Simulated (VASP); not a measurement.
Output of a VASP run:

File OSZICAR:
```
       N       E                     dE             d eps       ncg     rms          rms(c)
DAV:   1     0.903809450859E+01    0.90381E+01   -0.38859E+03  2136   0.871E+02
DAV:   2    -0.160759018972E+02   -0.25114E+02   -0.24533E+02  2928   0.122E+02
DAV:   3    -0.163977270895E+02   -0.32183E+00   -0.32180E+00  2680   0.170E+01
DAV:   4    -0.163985495691E+02   -0.82248E-03   -0.83290E-03  3184   0.731E-01
DAV:   5    -0.163985494770E+02    0.92079E-07    0.17380E-06  2776   0.160E-02    0.554E+00
DAV:   6    -0.150444379762E+02    0.13541E+01   -0.30521E+00  2280   0.102E+01    0.257E+00
DAV:   7    -0.148631433707E+02    0.18129E+00   -0.99135E-01  2728   0.584E+00    0.893E-01
DAV:   8    -0.148634200326E+02   -0.27666E-03   -0.15744E-02  2184   0.139E+00    0.177E-01
DAV:   9    -0.148634703419E+02   -0.50309E-04   -0.15871E-03  3064   0.262E-01    0.717E-02
DAV:  10    -0.148634542340E+02    0.16108E-04   -0.42174E-05  2568   0.581E-02    0.196E-02
DAV:  11    -0.148634520422E+02    0.21919E-05   -0.34289E-06  2992   0.196E-02    0.578E-03
DAV:  12    -0.148634514453E+02    0.59689E-06   -0.69720E-08  2200   0.232E-03    0.178E-03
DAV:  13    -0.148634514191E+02    0.26151E-07   -0.73849E-09  1632   0.106E-03
   1 F= -.14863451E+02 E0= -.14863451E+02  d E =0.000000E+00
```

OUTCAR:
```
------------------------ aborting loop because EDIFF is reached ----------------------------------------
  FORCE on cell =-STRESS in cart. coord.  units (eV):
  Direction    XX          YY          ZZ          XY          YZ          ZX
  --------------------------------------------------------------------------------------
  Total        0.0897662      0.0897662     -0.2954379      0.0000000     -0.0000000      0.0000000
  in kB        5.5891332      5.5891312    -18.3949169      0.0000000     -0.0000000      0.0000000
  external PRESSURE =      -2.4055509 kB  Pullay stress =       0.0000000 kB
  volume of cell :       25.73
      direct lattice vectors                 reciprocal lattice vectors
     1.502746649 -2.602833085  0.000000000     0.332724082 -0.192098373  0.000000000
     1.502746649  2.602833085  0.000000000     0.332724082  0.192098373  0.000000000
     0.000000000  0.000000000  3.289400984     0.000000000  0.000000000  0.304006719
 POSITION                                       TOTAL-FORCE (eV/Angst)
 -----------------------------------------------------------------------------------
      0.00000      0.00000      0.00000        -0.000000      0.000000      0.000000
      1.50275      0.86761      1.64470         0.000000     -0.000000      0.000000
      1.50275     -0.86761      1.64470        -0.000000      0.000000      0.000000
 -----------------------------------------------------------------------------------
    total drift:                                0.000000     -0.000000      0.000000
  FREE ENERGIE OF THE ION-ELECTRON SYSTEM (eV)
  ---------------------------------------------------
  free  energy   TOTEN  =       -14.8634514191 eV

  energy  without entropy=      -14.8634514191  energy(sigma->0) =      -14.86345142

 total charge

# of ion       s       p       d       tot
------------------------------------------
    1        0.355   0.347   0.000   0.702
    2        0.673   1.342   0.000   2.016
    3        0.673   1.342   0.000   2.016
--------------------------------------------------
tot          1.702   3.032   0.000   4.734

 Electric field gradients after diagonalization (V/A^2)
 (convention: |V_zz| > |V_xx| > |V_yy|)
----------------------------------------------------------------------
 ion       V_xx      V_yy      V_zz     asymmetry (V_yy - V_xx)/ V_zz
----------------------------------------------------------------------
   1      -0.323    -0.323     0.646       0.000
   2      -6.284    -6.284    12.568       0.000
   3      -6.284    -6.284    12.568       0.000
```
(Selected blocks of OUTCAR.)

POSCAR:
```
AlB2
1
    1.5027466495    -2.6028330846    -0.0000000000
    1.5027466495     2.6028330846    -0.0000000000
   -0.0000000000    -0.0000000000     3.2894009837
Al B
1 2
Direct
  0.0000000000   0.0000000000   0.0000000000
  0.3333330000   0.6666670000   0.5000000000
  0.6666670000   0.3333330000   0.5000000000
```

Question: Reconstruct the remaining input files.

Answer: One answer among several that fit: the input of the run itself, optB86b-vdW, plane waves, VASP's PBE PAW potentials (set 64).

**INCAR**
```
SYSTEM = AlB2
PREC = Accurate
ENCUT = 520
EDIFF = 1E-7
NELM = 100
ALGO = Normal
LREAL = .FALSE.
LASPH = .TRUE.
ISMEAR = -5
GGA = MK
PARAM1 = 0.1234
PARAM2 = 1.0
LUSE_VDW = .TRUE.
AGGAC = 0.0
LWAVE = .FALSE.
LCHARG = .TRUE.
LORBIT = 11
NEDOS = 601
ISIF = 2
LEFG = .TRUE.
```

### KPOINTS
```
Automatic mesh
0
Gamma
13 13 10
0 0 0
```

POTCAR, in this order: Al B (PBE.64 set). Program: vasp_std.

For a metal the tetrahedron method with Blöchl corrections gives inexact stress and forces.

The compound is AlB2 in the AlB2 type structure. It was relaxed first. The electron count is odd and the run is not spin-polarised, which forces a metal.
